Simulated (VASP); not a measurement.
# B2Ru (I4/mmm) in VASP: further runs

Runs on B2Ru. Level: PBEsol. Tasks: single point.

Program: VASP 6.6.1. These are calculated values, not measurements. Logs are shortened: lines on timing, memory, paths and dates and some standing lists are left out, and cuts for length are marked.

### 1 The cell of the first run

The structure is tetragonal, space group I4/mmm (No. 139). Conventional cell: a = 2.744 Å, b = 2.744 Å, c = 6.848 Å, α = 90.00°, β = 90.00°, γ = 90.00°. Ru (site symmetry 4/mmm) has 10 B at 2.22 to 2.28 Å and 4 Ru at 2.74 Å within 2.9 Å. Within 2.9 Å of B (site symmetry 4mm) lie 9 B at 2.19 to 2.74 Å and 5 Ru at 2.22 to 2.28 Å.

### 2 Single point, PBEsol (8.59 Å³/atom)

The input, INCAR:

```
SYSTEM = B2Ru
  PREC = Accurate
  ENCUT = 520
  EDIFF = 1E-7
  ISMEAR = 0
  SIGMA = 0.05
  LREAL = .False.
  LASPH = .True.
  NELM = 80
  ALGO = Normal
  ISIF = 2
  LWAVE = .False.
  LCHARG = .True.
  GGA = PS
  LELF = .True.
  LVHAR = .True.
  NBANDS = 17
```

The input, KPOINTS:

```
regular mesh
0
Gamma
  16 16 16
  0 0 0
```

The input, POSCAR:

```
B2Ru
1.0
   -1.3720572059      1.3720572059      3.4238970785
    1.3720572059     -1.3720572059      3.4238970785
    1.3720572059      1.3720572059     -3.4238970785
Ru B
1 2
Direct
    0.0000000000      0.0000000000      0.0000000000
    0.3239026357      0.3239026357      0.0000000000
    0.6760973643      0.6760973643      0.0000000000
```

Potentials or basis: VASP PAW PBE potentials, release 64 (Ru_pv, B).

Started as:

```console
$ cat potpaw_PBE.64/Ru_pv/POTCAR potpaw_PBE.64/B/POTCAR > POTCAR
$ mpirun -np 1 vasp_std > vasp.out
```

OUTCAR:

```text
SYSTEM = B2Ru
   PREC = Accurate
   ENCUT = 520
   EDIFF = 1E-7
   ISMEAR = 0
   LREAL = .False.
   LASPH = .True.
   NELM = 80
   ISIF = 2
   GGA = PS

 ion  position               nearest neighbor table
   1  0.000  0.000  0.000-   2 2.22   3 2.22   3 2.28   2 2.28   3 2.28   3 2.28   3 2.28   2 2.28
                             2 2.28   2 2.28
   2  0.324  0.324  0.000-   1 2.22   1 2.28   1 2.28   1 2.28   1 2.28
   3  0.676  0.676  0.000-   1 2.22   1 2.28   1 2.28   1 2.28   1 2.28

  LATTYP: Found a body centered tetragonal cell.
 ALAT       =     2.7441144118
 C/A-ratio  =     2.4954477581

  Lattice vectors:

 A1 = (  -1.3720572059,   1.3720572059,   3.4238970785)
 A2 = (   1.3720572059,  -1.3720572059,   3.4238970785)
 A3 = (   1.3720572059,   1.3720572059,  -3.4238970785)

Analysis of symmetry for initial positions (statically):
=====================================================================
 Subroutine PRICEL returns:
 Original cell was already a primitive cell.

 Routine SETGRP: Setting up the symmetry group for a
 body centered tetragonal supercell.

 Subroutine GETGRP returns: Found 16 space group operations
 (whereof 16 operations were pure point group operations)
 out of a pool of 16 trial point group operations.

The static configuration has the point symmetry D_4h.

Analysis of symmetry for dynamics (positions and initial velocities):
=====================================================================
 Subroutine PRICEL returns:
 Original cell was already a primitive cell.

 Routine SETGRP: Setting up the symmetry group for a
 body centered tetragonal supercell.

 Subroutine GETGRP returns: Found 16 space group operations
 (whereof 16 operations were pure point group operations)
 out of a pool of 16 trial point group operations.

The dynamic configuration has the point symmetry D_4h.

 Subroutine INISYM returns: Found 16 space group operations
 (whereof 16 operations are pure point group operations),
 and found     1 'primitive' translations

----------------------------------------------------------------------------------------

                                     Primitive cell

  volume of cell :      25.7825

  direct lattice vectors                    reciprocal lattice vectors
    -1.372057206  1.372057206  3.423897079     0.000000000  0.364416292  0.146032427
     1.372057206 -1.372057206  3.423897079     0.364416292  0.000000000  0.146032427
     1.372057206  1.372057206 -3.423897079     0.364416292  0.364416292  0.000000000

  length of vectors
     3.935499099  3.935499099  3.935499099     0.392587193  0.392587193  0.515362463

  position of ions in fractional coordinates (direct lattice)
     0.000000000  0.000000000  0.000000000
     0.323902636  0.323902636  0.000000000
     0.676097364  0.676097364  0.000000000

  ion indices of the primitive-cell ions
   primitive index   ion index
                 1           1
                 2           2
                 3           3

----------------------------------------------------------------------------------------

 KPOINTS: regular mesh

Automatic generation of k-mesh.
 Grid dimensions read from file:
 generate k-points for:   16   16   16

 Generating k-lattice:

  Cartesian coordinates                     Fractional coordinates (reciprocal lattice)
     0.000000000  0.022776018  0.009127027     0.062500000  0.000000000  0.000000000
     0.022776018  0.000000000  0.009127027     0.000000000  0.062500000  0.000000000
     0.022776018  0.022776018  0.000000000     0.000000000  0.000000000  0.062500000

  Length of vectors
     0.024536700  0.024536700  0.032210154

  Shift w.r.t. Gamma in fractional coordinates (k-lattice)
     0.000000000  0.000000000  0.000000000

 Subroutine IBZKPT returns following result:
 ===========================================

 Found    349 irreducible k-points:

 Following reciprocal coordinates:
            Coordinates               Weight
  0.000000  0.000000  0.000000      1.000000
  0.062500  0.000000  0.000000      8.000000
  0.125000  0.000000  0.000000      8.000000
  0.187500  0.000000  0.000000      8.000000
  0.250000  0.000000  0.000000      8.000000
  0.312500  0.000000  0.000000      8.000000
[... 16 lines left out ...]
 -0.125000  0.062500  0.000000     16.000000
 -0.062500  0.062500  0.000000      4.000000
 [... further k-points ...]
   k-points           NKPTS =    349   k-points in BZ     NKDIM =    349   number of bands    NBANDS=     17
   number of dos      NEDOS =    301   number of ions     NIONS =      3
   total plane-waves  NPLWV =  27000
   dimension x,y,z NGX =    30 NGY =   30 NGZ =   30
   dimension x,y,z NGXF=    60 NGYF=   60 NGZF=   60
   ions per type =               1   2
   NGX,Y,Z   is equivalent  to a cutoff of  12.67, 12.67, 12.67 a.u.
   NGXF,Y,Z  is equivalent  to a cutoff of  25.35, 25.35, 25.35 a.u.
 SYSTEM =  B2Ru
   PREC   = accura    normal or accurate (medium, high low for compatibility)
   ISTART =      0    job   : 0-new  1-cont  2-samecut
   ICHARG =      2    charge: 1-file 2-atom 10-const
   ISPIN  =      1    spin polarized calculation?
   LNONCOLLINEAR =      F non collinear calculations
   LSORBIT =      F    spin-orbit coupling
   LASPH  =      T    aspherical Exc in radial PAW
   ENCUT  =  520.0 eV  38.22 Ry    6.18 a.u.   7.32  7.32  7.32*2*pi/ulx,y,z
   NELM   =     80;   NELMIN=  2; NELMDL= -5     # of ELM steps
   EDIFF  = 0.1E-06   stopping-criterion for ELM
   LREAL  =      F    real-space projection
   EDIFFG = 0.1E-05   stopping-criterion for IOM
   NSW    =      0    number of steps for IOM
   IBRION =     -1    ionic relax: 0-MD 1-quasi-New 2-CG
   NFREE  =      0    steps in history (QN), initial steepest desc. (CG)
   ISIF   =      2    stress and relaxation
   ISYM   =      2    0-nonsym 1-usesym 2-fastsym
   POTIM  = 0.5000    time-step for ionic-motion
   TEBEG  =    0.0;   TEEND  =   0.0 temperature during run
   PSTRESS=    0.0 pullay stress
   NELECT =      20.0000    total number of electrons
   NUPDOWN=      -1.0000    fix difference up-down
   EMIN   =  10.00;   EMAX   =-10.00  energy-range for DOS
   EFERMI =   0.00;   METHOD = LEGACY
   ISMEAR =     0;   SIGMA  =   0.05  broadening in eV -4-tet -1-fermi 0-gaus
   EFERMI_NEDOS =   21; number of points for ismear=-14 and -15
   IALGO  =     38    algorithm
   IMIX   =      4    mixing-type and parameters
     AMIX     =   0.40;   BMIX     =  1.00
     AMIX_MAG =   1.60;   BMIX_MAG =  1.00
  volume/ion in A,a.u.               =       8.59        58.00
  Fermi-wavevector in a.u.,A,eV,Ry     =   1.504215  2.842553 30.785378  2.262661
  Thomas-Fermi vector in A             =   2.615223
   LORBIT       =      0    0 simple, 1 ext, 2 COOP (PROOUT), +10 PAW based schemes
   GGA     = PS    functional components
   LHFCALC =     F    Hartree Fock is set to
   AEXX    =    0.0000 exact exchange contribution
   IVDW    =     0    specifies the selected vdW correction
   LEPSILON=     F    determine dielectric tensor
   LRPA    =     F    only Hartree local field effects (RPA)
 non-spin polarized calculation
 Gauss-broadening in eV      SIGMA  =   0.05
  energy-cutoff  :      520.00
  volume of cell :       25.78
 maximum number of plane-waves:       710
 NGX is ok and might be reduce to    30
   NGX = 15   NGY = 15   NGZ = 15

 number of electron      20.0000001 magnetization

 Free energy of the ion-electron system (eV)
  ---------------------------------------------------
  ext. energy  EPLUGINS =         0.00000000
  ---------------------------------------------------
  free energy    TOTEN  =       -24.14865400 eV

  energy without entropy =      -24.14826121  energy(sigma->0) =      -24.14845760

 E-fermi :  10.9683     XC(G=0): -13.6209

 val. band max:       10.9574146718   @ k =  -0.4375   0.5000   0.3125
 cond. band min:      10.9818753130   @ k =  -0.4375   0.4375   0.0000
 fundamental gap:      0.0244606412
 Fermi energy:        10.9683244389

 k-point     1 :       0.0000    0.0000    0.0000
  band No.  band energies     occupation
      1     -32.1665      2.00000
      2     -31.9657      2.00000
      3     -31.9657      2.00000
      4      -2.6642      2.00000
      5       3.6265      2.00000
      6       6.0860      2.00000
[... 9 lines left out ...]
     16      17.6482      0.00000
     17      20.1753      0.00000

 k-point     2 :       0.0625    0.0000    0.0000
  band No.  band energies     occupation
      1     -32.1650      2.00000
      2     -31.9851      2.00000
      3     -31.9640      2.00000
      4      -2.5759      2.00000
      5       3.6843      2.00000
      6       6.1361      2.00000
[... 9 lines left out ...]
     16      18.1279      0.00000
     17      20.6259      0.00000

 k-point     3 :       0.1250    0.0000    0.0000
  band No.  band energies     occupation
      1     -32.1606      2.00000
      2     -32.0401      2.00000
      3     -31.9591      2.00000
      4      -2.3151      2.00000
      5       3.8446      2.00000
      6       6.2402      2.00000
[... 9 lines left out ...]
     16      18.7231      0.00000
     17      21.4921      0.00000

 k-point     4 :       0.1875    0.0000    0.0000
  band No.  band energies     occupation
      1     -32.1542      2.00000
      2     -32.1215      2.00000
      3     -31.9518      2.00000
      4      -1.8943      2.00000
      5       4.0565      2.00000
      6       5.8289      2.00000
[... 9 lines left out ...]
     16      19.2939      0.00000
     17      21.2131      0.00000
[... 343 lines left out ...]
      1     -32.1509      2.00000
      2     -32.1195      2.00000
      3     -31.9707      2.00000
      4      -1.8838      2.00000
      5       4.2139      2.00000
      6       5.8012      2.00000
[... 9 lines left out ...]
     16      19.3333      0.00000
     17      21.2129      0.00000

 k-point    23 :      -0.1250    0.0625    0.0000
  band No.  band energies     occupation
      1     -32.1578      2.00000
      2     -32.0382      2.00000
      3     -31.9782      2.00000
      4      -2.2800      2.00000
      5       3.9632      2.00000
      6       6.3308      2.00000
[... 9 lines left out ...]
     16      18.8987      0.00000
     17      21.8606      0.00000

 k-point    24 :      -0.0625    0.0625    0.0000
  band No.  band energies     occupation
      1     -32.1628      2.00000
      2     -31.9844      2.00000
      3     -31.9821      2.00000
      4      -2.5142      2.00000
      5       3.7722      2.00000
      6       6.1943      2.00000
[... 9 lines left out ...]
     16      18.4185      0.00000
     17      20.9696      0.00000

 [... further k-points ...]
[... 5 lines left out ...]
  --------------------------------------------------------------------------------------
  -------------------------------------------------------------------------------------
  Total       -1.0427633     -1.0427633     -1.0249726      0.0000000      0.0000000      0.0000000
  in kB      -64.7994333    -64.7994333    -63.6938812      0.0000000      0.0000000      0.0000000
  external PRESSURE =     -64.4309159 kB  Pullay stress =       0.0000000 kB

 VOLUME and BASIS-vectors are now :
 -----------------------------------------------------------------------------
  energy-cutoff  :      520.00
  volume of cell :       25.78
      direct lattice vectors                 reciprocal lattice vectors
    -1.372057206  1.372057206  3.423897079     0.000000000  0.364416292  0.146032427
     1.372057206 -1.372057206  3.423897079     0.364416292  0.000000000  0.146032427
     1.372057206  1.372057206 -3.423897079     0.364416292  0.364416292  0.000000000

 POSITION                                       TOTAL-FORCE (eV/Angst)
 -----------------------------------------------------------------------------------
      0.00000      0.00000      0.00000        -0.000000     -0.000000     -0.000000
      0.00000      0.00000      2.21802        -0.000000     -0.000000      0.006300
      0.00000      0.00000      4.62978         0.000000      0.000000     -0.006300
 -----------------------------------------------------------------------------------
    total drift:                                0.000000      0.000000     -0.000000

  FREE ENERGIE OF THE ION-ELECTRON SYSTEM (eV)
  ---------------------------------------------------
  free  energy   TOTEN  =       -24.1486539952 eV

  energy  without entropy=      -24.1482612100  energy(sigma->0) =      -24.14845760
```

Wall time 2.5 min (1 thread of Intel Xeon Platinum 8488C (Sapphire Rapids), shared host); peak memory 0.29 GiB.

Results:

```yaml
Free_energy: -24.1487 eV
Pressure: -6.4 GPa
Largest_force: 0.006 eV/Å
Band_gap_on_the_k_mesh: zero (bands 10 and 11 overlap by 1.34 eV)
```

Forces on the atoms (eV/Å):
```
Ru   0.000  0.000  0.000
B    0.000  0.000  0.006
B    0.000  0.000 -0.006
```

Stress tensor (GPa, compression positive):
```
-6.48  0.00  0.00
 0.00 -6.48  0.00
 0.00  0.00 -6.37
```

Caveat: the PAW data sets were made with another functional, which shifts forces and pressure a little.

(Continued in part 2 of 2.)
